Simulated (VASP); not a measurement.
Method: PBE GGA, VASP's PBE PAW potentials (set 64) (plane waves; VASP).

VASP input:

**POSCAR**
```
Ga31SnAs31
1
   11.5222104216     0.0000000000     0.0000000000
    0.0000000000    11.5222104216    -0.0000000000
   -0.0000000000    -0.0000000000    11.5222104216
Ga As Sn
31 31 1
Direct
  0.5000000000   0.0000000000   0.0000000000
  0.7500000000   0.2500000000   0.0000000000
  0.7500000000   0.0000000000   0.2500000000
  0.0000000000   0.0000000000   0.0000000000
  0.2500000000   0.2500000000   0.0000000000
  0.5000000000   0.5000000000   0.0000000000
  0.7500000000   0.7500000000   0.0000000000
  0.2500000000   0.0000000000   0.2500000000
  0.5036840000   0.2490060000   0.2481850000
  0.7510330000   0.4997150000   0.2478350000
  0.5000000000   0.0000000000   0.5000000000
  0.7503570000   0.2540540000   0.5007420000
  0.7500000000   0.0000000000   0.7500000000
  0.0000000000   0.5000000000   0.0000000000
  0.2500000000   0.7500000000   0.0000000000
  0.0000000000   0.2500000000   0.2500000000
  0.2500000000   0.5000000000   0.2500000000
  0.5000000000   0.7500000000   0.2500000000
  0.0000000000   0.0000000000   0.5000000000
  0.2500000000   0.2500000000   0.5000000000
  0.7500000000   0.7500000000   0.5000000000
  0.2500000000   0.0000000000   0.7500000000
  0.5000000000   0.2500000000   0.7500000000
  0.7500000000   0.5000000000   0.7500000000
  0.0000000000   0.7500000000   0.2500000000
  0.0000000000   0.5000000000   0.5000000000
  0.2500000000   0.7500000000   0.5000000000
  0.0000000000   0.2500000000   0.7500000000
  0.2500000000   0.5000000000   0.7500000000
  0.5000000000   0.7500000000   0.7500000000
  0.0000000000   0.7500000000   0.7500000000
  0.6250000000   0.1250000000   0.1250000000
  0.8750000000   0.3750000000   0.1250000000
  0.8750000000   0.1250000000   0.3750000000
  0.1250000000   0.1250000000   0.1250000000
  0.3750000000   0.3750000000   0.1250000000
  0.6250000000   0.6250000000   0.1250000000
  0.8750000000   0.8750000000   0.1250000000
  0.3750000000   0.1250000000   0.3750000000
  0.8750000000   0.6250000000   0.3750000000
  0.6250000000   0.1250000000   0.6250000000
  0.8750000000   0.3750000000   0.6250000000
  0.8750000000   0.1250000000   0.8750000000
  0.1250000000   0.6250000000   0.1250000000
  0.3750000000   0.8750000000   0.1250000000
  0.1250000000   0.3750000000   0.3750000000
  0.3750000000   0.6250000000   0.3750000000
  0.6250000000   0.8750000000   0.3750000000
  0.1250000000   0.1250000000   0.6250000000
  0.3750000000   0.3750000000   0.6250000000
  0.6250000000   0.6250000000   0.6250000000
  0.8750000000   0.8750000000   0.6250000000
  0.3750000000   0.1250000000   0.8750000000
  0.6250000000   0.3750000000   0.8750000000
  0.8750000000   0.6250000000   0.8750000000
  0.1250000000   0.8750000000   0.3750000000
  0.1250000000   0.6250000000   0.6250000000
  0.3750000000   0.8750000000   0.6250000000
  0.1250000000   0.3750000000   0.8750000000
  0.3750000000   0.6250000000   0.8750000000
  0.6250000000   0.8750000000   0.8750000000
  0.1250000000   0.8750000000   0.8750000000
  0.5029040000   0.4971280000   0.5035800000
```

### INCAR
```
# general
SYSTEM  = Ga31SnAs31
PREC    = Normal
ENCUT   = 400
LREAL   = Auto
LASPH   = .TRUE.
ISYM    = 0
NELECT  = 253.0

# electronic loop
EDIFF   = 1E-5
NELM    = 100   # most electronic steps
NELMIN  = 4
ALGO    = Fast   # Davidson, then RMM-DIIS
LMAXMIX = 4   # l cut-off of mixed one-centre charges

# smearing
ISMEAR  = 0   # Gaussian
SIGMA   = 0.05   # width (eV)

# functional
GGA     = PE   # PBE

# spin
ISPIN   = 2   # spin-polarised
MAGMOM  = 63*0.0476
NUPDOWN = 3

# ions
IBRION  = 2
NSW     = 70   # most ionic steps
ISIF    = 2
EDIFFG  = -0.03

# output
LWAVE   = .TRUE.
LCHARG  = .FALSE.
LORBIT  = 10
```

File KPOINTS:
```
Automatic mesh
0
Gamma
1 1 1
0 0 0
```

POTCAR, in this order: Ga As Sn (PBE.64 set). Program: vasp_gam.

What VASP printed:

OUTCAR:
```
 ion  position               nearest neighbor table
   1  0.500  0.000  0.000-  32 2.49  45 2.49  53 2.49  61 2.49
   2  0.750  0.250  0.000-  32 2.49  33 2.49  43 2.49  54 2.49
   3  0.750  0.000  0.250-  32 2.49  34 2.49  38 2.49  48 2.49
   4  0.000  0.000  0.000-  35 2.49  38 2.49  43 2.49  62 2.49
   5  0.250  0.250  0.000-  35 2.49  36 2.49  53 2.49  59 2.49
   6  0.500  0.500  0.000-  36 2.49  37 2.49  54 2.49  60 2.49
   7  0.750  0.750  0.000-  37 2.49  38 2.49  55 2.49  61 2.49
   8  0.250  0.000  0.250-  35 2.49  39 2.49  45 2.49  56 2.49
   9  0.504  0.249  0.248-  32 2.45  36 2.51  39 2.52
  10  0.751  0.500  0.248-  33 2.47  37 2.49  40 2.50
  11  0.500  0.000  0.500-  39 2.49  41 2.49  48 2.49  58 2.49
  12  0.750  0.254  0.501-  42 2.46  41 2.52  34 2.52
  13  0.750  0.000  0.750-  41 2.49  43 2.49  52 2.49  61 2.49
  14  0.000  0.500  0.000-  33 2.49  44 2.49  55 2.49  59 2.49
  15  0.250  0.750  0.000-  44 2.49  45 2.49  60 2.49  62 2.49
  16  0.000  0.250  0.250-  33 2.49  34 2.49  35 2.49  46 2.49
  17  0.250  0.500  0.250-  36 2.49  44 2.49  46 2.49  47 2.49
  18  0.500  0.750  0.250-  37 2.49  45 2.49  47 2.49  48 2.49
  19  0.000  0.000  0.500-  34 2.49  49 2.49  52 2.49  56 2.49
  20  0.250  0.250  0.500-  39 2.49  46 2.49  49 2.49  50 2.49
  21  0.750  0.750  0.500-  40 2.49  48 2.49  51 2.49  52 2.49
  22  0.250  0.000  0.750-  49 2.49  53 2.49  58 2.49  62 2.49
  23  0.500  0.250  0.750-  41 2.49  50 2.49  53 2.49  54 2.49
  24  0.750  0.500  0.750-  42 2.49  51 2.49  54 2.49  55 2.49
...
```

**OSZICAR**
```
...
       N       E                     dE             d eps       ncg     rms          rms(c)
DAV:   1    -0.250208512216E+03   -0.77147E-02   -0.10281E+00   672   0.178E+00    0.352E-01
RMM:   2    -0.250214656554E+03   -0.61443E-02   -0.77680E-02   640   0.469E-01    0.125E-01
RMM:   3    -0.250215771113E+03   -0.11146E-02   -0.11670E-02   685   0.186E-01    0.832E-02
RMM:   4    -0.250215761076E+03    0.10037E-04   -0.13363E-03   655   0.683E-02    0.471E-02
RMM:   5    -0.250215789054E+03   -0.27978E-04   -0.43613E-04   651   0.368E-02    0.188E-02
RMM:   6    -0.250215791699E+03   -0.26456E-05   -0.87420E-05   564   0.162E-02
   6 F= -.25021579E+03 E0= -.25020176E+03  d E =-.674405E-01  mag=     3.0000
       N       E                     dE             d eps       ncg     rms          rms(c)
DAV:   1    -0.250229920727E+03   -0.14132E-01   -0.50455E-01   664   0.128E+00    0.230E-01
RMM:   2    -0.250232474761E+03   -0.25540E-02   -0.31752E-02   640   0.311E-01    0.718E-02
RMM:   3    -0.250232995756E+03   -0.52100E-03   -0.53133E-03   672   0.128E-01    0.518E-02
RMM:   4    -0.250233017012E+03   -0.21257E-04   -0.68241E-04   657   0.489E-02    0.301E-02
RMM:   5    -0.250233026107E+03   -0.90942E-05   -0.18075E-04   646   0.250E-02    0.112E-02
RMM:   6    -0.250233029619E+03   -0.35124E-05   -0.40109E-05   464   0.114E-02
   7 F= -.25023303E+03 E0= -.25021899E+03  d E =-.172379E-01  mag=     3.0000
       N       E                     dE             d eps       ncg     rms          rms(c)
DAV:   1    -0.250234404137E+03   -0.13780E-02   -0.95173E-01   656   0.176E+00    0.314E-01
RMM:   2    -0.250239156664E+03   -0.47525E-02   -0.59589E-02   641   0.427E-01    0.985E-02
RMM:   3    -0.250240141898E+03   -0.98523E-03   -0.10054E-02   674   0.176E-01    0.714E-02
RMM:   4    -0.250240186366E+03   -0.44468E-04   -0.12938E-03   658   0.671E-02    0.417E-02
RMM:   5    -0.250240204448E+03   -0.18082E-04   -0.34009E-04   648   0.343E-02    0.158E-02
RMM:   6    -0.250240211406E+03   -0.69578E-05   -0.77396E-05   537   0.156E-02
   8 F= -.25024021E+03 E0= -.25022617E+03  d E =-.244197E-01  mag=     3.0000
       N       E                     dE             d eps       ncg     rms          rms(c)
DAV:   1    -0.250251289214E+03   -0.11085E-01   -0.62537E-01   656   0.141E+00    0.232E-01
RMM:   2    -0.250253899924E+03   -0.26107E-02   -0.33587E-02   640   0.320E-01    0.807E-02
RMM:   3    -0.250254503558E+03   -0.60363E-03   -0.60236E-03   678   0.132E-01    0.584E-02
RMM:   4    -0.250254541638E+03   -0.38080E-04   -0.78525E-04   663   0.504E-02    0.346E-02
RMM:   5    -0.250254555572E+03   -0.13934E-04   -0.20415E-04   651   0.261E-02    0.120E-02
RMM:   6    -0.250254559520E+03   -0.39473E-05   -0.44775E-05   476   0.119E-02
   9 F= -.25025456E+03 E0= -.25024051E+03  d E =-.143481E-01  mag=     3.0000
       N       E                     dE             d eps       ncg     rms          rms(c)
DAV:   1    -0.250255488133E+03   -0.93256E-03   -0.47987E-01   664   0.123E+00    0.203E-01
RMM:   2    -0.250257490320E+03   -0.20022E-02   -0.25810E-02   640   0.281E-01    0.714E-02
RMM:   3    -0.250257956261E+03   -0.46594E-03   -0.46510E-03   679   0.116E-01    0.518E-02
RMM:   4    -0.250257984801E+03   -0.28540E-04   -0.59765E-04   660   0.442E-02    0.303E-02
RMM:   5    -0.250257996595E+03   -0.11794E-04   -0.16035E-04   652   0.231E-02    0.106E-02
RMM:   6    -0.250257999434E+03   -0.28394E-05   -0.33924E-05   442   0.105E-02
  10 F= -.25025800E+03 E0= -.25024394E+03  d E =-.177880E-01  mag=     3.0000
       N       E                     dE             d eps       ncg     rms          rms(c)
DAV:   1    -0.250265504902E+03   -0.75083E-02   -0.46979E-01   672   0.125E+00    0.213E-01
RMM:   2    -0.250267470988E+03   -0.19661E-02   -0.25072E-02   641   0.287E-01    0.766E-02
RMM:   3    -0.250267949977E+03   -0.47899E-03   -0.45666E-03   692   0.119E-01    0.538E-02
RMM:   4    -0.250267968108E+03   -0.18130E-04   -0.51049E-04   653   0.433E-02    0.327E-02
RMM:   5    -0.250267980959E+03   -0.12851E-04   -0.17653E-04   650   0.241E-02    0.108E-02
RMM:   6    -0.250267981825E+03   -0.86647E-06   -0.30412E-05   439   0.105E-02
  11 F= -.25026798E+03 E0= -.25025392E+03  d E =-.998239E-02  mag=     3.0000
       N       E                     dE             d eps       ncg     rms          rms(c)
DAV:   1    -0.250268406375E+03   -0.42542E-03   -0.38589E-01   648   0.114E+00    0.195E-01
RMM:   2    -0.250270054626E+03   -0.16483E-02   -0.20959E-02   641   0.262E-01    0.701E-02
RMM:   3    -0.250270454147E+03   -0.39952E-03   -0.38067E-03   692   0.108E-01    0.495E-02
RMM:   4    -0.250270468940E+03   -0.14793E-04   -0.43035E-04   656   0.397E-02    0.299E-02
RMM:   5    -0.250270480059E+03   -0.11119E-04   -0.14733E-04   649   0.220E-02    0.996E-03
RMM:   6    -0.250270480684E+03   -0.62569E-06   -0.24820E-05   424   0.958E-03
  12 F= -.25027048E+03 E0= -.25025642E+03  d E =-.124813E-01  mag=     3.0000
       N       E                     dE             d eps       ncg     rms          rms(c)
DAV:   1    -0.250273368861E+03   -0.28888E-02   -0.40986E-01   672   0.118E+00    0.201E-01
RMM:   2    -0.250275243338E+03   -0.18745E-02   -0.22964E-02   640   0.276E-01    0.701E-02
RMM:   3    -0.250275651743E+03   -0.40840E-03   -0.40232E-03   681   0.113E-01    0.484E-02
RMM:   4    -0.250275665204E+03   -0.13461E-04   -0.48072E-04   653   0.423E-02    0.281E-02
RMM:   5    -0.250275674622E+03   -0.94185E-05   -0.14987E-04   650   0.225E-02    0.951E-03
RMM:   6    -0.250275676483E+03   -0.18609E-05   -0.27993E-05   420   0.985E-03
  13 F= -.25027568E+03 E0= -.25026159E+03  d E =-.519580E-02  mag=     3.0000
       N       E                     dE             d eps       ncg     rms          rms(c)
DAV:   1    -0.250275768734E+03   -0.94112E-04   -0.21190E-02   720   0.269E-01    0.468E-02
RMM:   2    -0.250275874941E+03   -0.10621E-03   -0.12638E-03   640   0.648E-02    0.165E-02
RMM:   3    -0.250275897744E+03   -0.22803E-04   -0.21963E-04   676   0.266E-02    0.117E-02
RMM:   4    -0.250275898627E+03   -0.88201E-06   -0.26272E-05   421   0.993E-03
  14 F= -.25027590E+03 E0= -.25026181E+03  d E =-.541794E-02  mag=     3.0000
       N       E                     dE             d eps       ncg     rms          rms(c)
DAV:   1    -0.250277988783E+03   -0.20910E-02   -0.16737E-01   672   0.756E-01    0.135E-01
RMM:   2    -0.250278779413E+03   -0.79063E-03   -0.96764E-03   640   0.180E-01    0.472E-02
RMM:   3    -0.250278938386E+03   -0.15897E-03   -0.16277E-03   684   0.731E-02    0.316E-02
RMM:   4    -0.250278946925E+03   -0.85385E-05   -0.19864E-04   663   0.271E-02    0.184E-02
RMM:   5    -0.250278951862E+03   -0.49376E-05   -0.55260E-05   533   0.141E-02
  15 F= -.25027895E+03 E0= -.25026486E+03  d E =-.305324E-02  mag=     3.0000
       N       E                     dE             d eps       ncg     rms          rms(c)
DAV:   1    -0.250279001228E+03   -0.54304E-04   -0.17640E-02   720   0.246E-01    0.444E-02
RMM:   2    -0.250279090787E+03   -0.89558E-04   -0.10715E-03   640   0.597E-02    0.163E-02
RMM:   3    -0.250279111432E+03   -0.20645E-04   -0.19108E-04   670   0.246E-02    0.112E-02
RMM:   4    -0.250279112960E+03   -0.15276E-05   -0.21571E-05   413   0.911E-03
  16 F= -.25027911E+03 E0= -.25026502E+03  d E =-.321433E-02  mag=     3.0000
       N       E                     dE             d eps       ncg     rms          rms(c)
DAV:   1    -0.250279882021E+03   -0.77059E-03   -0.12248E-01   672   0.651E-01    0.109E-01
RMM:   2    -0.250280462524E+03   -0.58050E-03   -0.68279E-03   640   0.153E-01    0.373E-02
RMM:   3    -0.250280580758E+03   -0.11823E-03   -0.11216E-03   678   0.619E-02    0.259E-02
RMM:   4    -0.250280589603E+03   -0.88449E-05   -0.14270E-04   659   0.232E-02    0.150E-02
RMM:   5    -0.250280593512E+03   -0.39092E-05   -0.37292E-05   462   0.118E-02
  17 F= -.25028059E+03 E0= -.25026650E+03  d E =-.148055E-02  mag=     3.0000
```

### OUTCAR
```
------------------------ aborting loop because EDIFF is reached ----------------------------------------
  FORCE on cell =-STRESS in cart. coord.  units (eV):
  Direction    XX          YY          ZZ          XY          YZ          ZX
  --------------------------------------------------------------------------------------
  Total       21.7712765     21.7443111     21.7517568      0.7489535     -0.6119069      0.5641715
  in kB       22.8027418     22.7744988     22.7822973      0.7844369     -0.6408974      0.5909005
  external PRESSURE =      22.7865126 kB  Pullay stress =       0.0000000 kB
  volume of cell :     1529.70
      direct lattice vectors                 reciprocal lattice vectors
    11.522210422  0.000000000  0.000000000     0.086788903  0.000000000  0.000000000
     0.000000000 11.522210422  0.000000000     0.000000000  0.086788903  0.000000000
     0.000000000  0.000000000 11.522210422     0.000000000  0.000000000  0.086788903
  FREE ENERGIE OF THE ION-ELECTRON SYSTEM (eV)
  ---------------------------------------------------
  free  energy   TOTEN  =      -250.2805935121 eV

  energy  without entropy=     -250.2524023394  energy(sigma->0) =     -250.26649793

 total charge

# of ion       s       p       d       tot
------------------------------------------
    1        1.079   1.131   0.125   2.334
    2        1.089   1.142   0.127   2.358
    3        1.088   1.142   0.128   2.358
    4        1.080   1.133   0.125   2.337
    5        1.091   1.118   0.122   2.332
    6        1.080   1.145   0.127   2.352
    7        1.091   1.119   0.122   2.332
    8        1.091   1.119   0.123   2.333
    9        1.145   0.975   0.093   2.212
   10        1.144   0.976   0.093   2.213
   11        1.080   1.145   0.127   2.353
   12        1.146   0.972   0.092   2.210
   13        1.091   1.119   0.123   2.333
   14        1.079   1.132   0.125   2.335
   15        1.087   1.133   0.126   2.347
   16        1.089   1.142   0.127   2.358
   17        1.088   1.144   0.128   2.360
   18        1.088   1.145   0.128   2.362
   19        1.079   1.132   0.125   2.336
   20        1.088   1.145   0.128   2.361
   21        1.088   1.145   0.128   2.361
   22        1.087   1.133   0.126   2.346
   23        1.088   1.145   0.128   2.361
   24        1.088   1.146   0.128   2.362
   25        1.091   1.120   0.123   2.333
   26        1.080   1.146   0.127   2.353
   27        1.087   1.126   0.124   2.337
   28        1.091   1.119   0.122   2.332
   29        1.086   1.128   0.124   2.338
   30        1.086   1.128   0.124   2.338
   31        1.087   1.133   0.126   2.346
   32        1.219   1.573   0.025   2.817
   33        1.219   1.573   0.025   2.817
   34        1.219   1.574   0.025   2.818
   35        1.215   1.587   0.025   2.827
   36        1.221   1.570   0.025   2.816
   37        1.221   1.570   0.025   2.815
   38        1.215   1.587   0.025   2.827
   39        1.221   1.570   0.025   2.816
   40        1.221   1.570   0.025   2.815
   41        1.221   1.570   0.025   2.816
   42        1.221   1.570   0.025   2.815
   43        1.215   1.587   0.025   2.827
   44        1.214   1.589   0.025   2.829
   45        1.214   1.589   0.025   2.829
   46        1.214   1.592   0.025   2.831
   47        1.224   1.563   0.024   2.812
   48        1.214   1.592   0.025   2.831
   49        1.214   1.589   0.025   2.829
   50        1.223   1.564   0.024   2.812
   51        1.223   1.564   0.024   2.812
   52        1.214   1.589   0.025   2.828
   53        1.215   1.589   0.025   2.829
   54        1.214   1.592   0.025   2.831
   55        1.215   1.589   0.025   2.829
   56        1.220   1.560   0.025   2.804
   57        1.215   1.588   0.025   2.828
   58        1.215   1.588   0.025   2.828
   59        1.220   1.559   0.024   2.804
   60        1.215   1.588   0.025   2.828
   61        1.220   1.560   0.025   2.804
   62        1.214   1.589   0.025   2.828
   63        1.504   1.362   0.105   2.971
--------------------------------------------------
tot         73.101  84.970   4.671 162.743

 magnetization (x)

# of ion       s       p       d       tot
------------------------------------------
    1        0.006   0.005   0.003   0.014
    2        0.036   0.004   0.002   0.042
    3        0.035   0.004   0.002   0.041
    4        0.021   0.005   0.001   0.027
    5        0.024   0.006   0.001   0.031
    6        0.026   0.006   0.001   0.033
    7        0.024   0.006   0.001   0.031
    8        0.024   0.006   0.001   0.031
    9        0.042   0.034   0.001   0.077
   10        0.041   0.033   0.001   0.075
   11        0.026   0.006   0.001   0.032
   12        0.044   0.035   0.001   0.080
   13        0.024   0.007   0.001   0.031
   14        0.006   0.005   0.003   0.013
   15        0.030   0.003   0.001   0.034
   16        0.036   0.004   0.002   0.042
   17        0.035   0.005   0.002   0.041
   18        0.035   0.005   0.002   0.041
...
```
(Selected blocks of OUTCAR.)

### CONTCAR
```
Ga31SnAs31
   1.00000000000000
    11.5222104216000005    0.0000000000000000    0.0000000000000000
     0.0000000000000000   11.5222104216000005    0.0000000000000000
     0.0000000000000000    0.0000000000000000   11.5222104216000005
  Ga              As              Sn
    31    31     1
Direct
     0.4979379528975652    0.0008620572024510    0.0011169254642634
     0.7493366416753473    0.2505978519925436    0.9975863426490299
     0.7497804266138797    0.9977971897400099    0.2510816498717485
     0.0002521862394613    0.9999693959673466    0.9998101705535273
     0.2498481032173928    0.2490901645936003    0.0008352089600272
     0.5004510147682559    0.4994792424781293    0.9986142482755690
     0.7510057441247951    0.7504023263963424    0.0006260340136339
     0.2498466927929640    0.0006797815176440    0.2491725874233325
     0.4949204950625836    0.2443808399753641    0.2444212943525503
     0.7563077230136469    0.5057605414281319    0.2438342226434425
     0.5005727519106756    0.9988312193835149    0.4995890710224705
     0.7549665920357346    0.2450240816404747    0.5047498493093072
     0.7509059655639140    0.0008260644876330    0.7502338157943073
     0.9992150501928573    0.5020910643643415    0.0010738204248079
     0.2494171359257813    0.7506499620565060    0.0000076181054163
     0.0022276238598839    0.2504861553068598    0.2511499388526833
     0.2479821131309540    0.5016962882058453    0.2499687928441496
     0.4982891467276818    0.7522079913715416    0.2500327140575740
     0.9994253737662369    0.0007023443140002    0.5024408743726516
     0.2479240685451498    0.2500014705630254    0.5017952682866653
     0.7499617946755799    0.7521139640957806    0.5017298898081364
     0.2494826910379798    0.0000738092699828    0.7508277412865967
     0.4982725996557499    0.2498904371904309    0.7521560106652857
     0.7502410736061256    0.5018187112368152    0.7522335305735375
     0.9996335243729034    0.7504105187821069    0.2490637482684957
     0.0013958728898046    0.4994996019243531    0.4996390777474352
     0.2494098572470211    0.7507841501546358    0.5032760499564968
     0.9992852975195712    0.2492422887390174    0.7500795028715946
     0.2493189337611466    0.5029654527886466    0.7508172277112385
     0.4970267054929490    0.7507403487934121    0.7507814868583637
     0.0000375794008341    0.7506780186846755    0.7507539894639481
     0.6283162982990880    0.1247627544197730    0.1250182691827249
     0.8752735421643566    0.3718706675257469    0.1248548744986298
     0.8752702837992072    0.1248428516477041    0.3725721768434995
     0.1248590302597643    0.1250866839149565    0.1252315342903588
     0.3750130492596428    0.3774828350879580    0.1256937554620296
     0.6224324033886824    0.6252084032137120    0.1254874338084417
     0.8750599138748706    0.8752046554540575    0.1250939044737560
     0.3749851799535710    0.1256631973993880    0.3774379214753478
     0.8746807282664391    0.6252526601192955    0.3775356937468310
     0.6226211942378648    0.1256812481661283    0.6250445593483407
     0.8743670878844948    0.3776094227679558    0.6250363723527912
     0.8750160289627055    0.1251039708387891    0.8750707331596810
     0.1243726215021225    0.6256716746705421    0.1247882181347135
     0.3744034137594768    0.8756926849887271    0.1248389733411049
     0.1255346123935813    0.3753983052061786    0.3754294906157954
     0.3727286132586655    0.6274426755059591    0.3722365944075958
     0.6246872216278102    0.8745555341373454    0.3753942659636598
     0.1243748088562743    0.1248061287456088    0.6257402805187656
     0.3726491526938681    0.3722379322313519    0.6274501725863073
     0.6279192758551413    0.6274548111849555    0.6275273501560991
     0.8751419672042186    0.8756599550370721    0.6256541054344639
     0.3745143672807973    0.1248474867111826    0.8758340465232359
     0.6246488898380996    0.3754212959052212    0.8744659930676603
     0.8752461837010296    0.6256154084634454    0.8757711702011887
     0.1246285616273740    0.8755405840131457    0.3760175811739310
     0.1240388561888675    0.6252943139259559    0.6254591452174666
     0.3748060681430667    0.8761248624628040    0.6254336625834254
     0.1244459179013318    0.3758667041468670    0.8756020221992453
     0.3746704195923338    0.6253735154980313    0.8758830130987190
     0.6241820355369011    0.8756034520818113    0.8754920017531416
     0.1249279336976427    0.8751523542897481    0.8751475238071927
     0.5224836072662862    0.4776206355934238    0.4776004580855729
```

The cell is charged, with a uniform compensating background. The supercell is sampled at Γ alone, which is coarse: total energies, pressure and levels can be off, energies of defects by several tenths of an eV.

The cell is a supercell with a defect, built from GaAs (zinc blende): Sn_Ga-vac_As, charge -1. NUPDOWN holds the total moment at 3 μB, a high-spin state: the highest filled spin-up level (3.10 eV) lies above the lowest empty spin-down level (2.64 eV), so the energy and geometry are those of a constrained state, not of the defect's ground state.
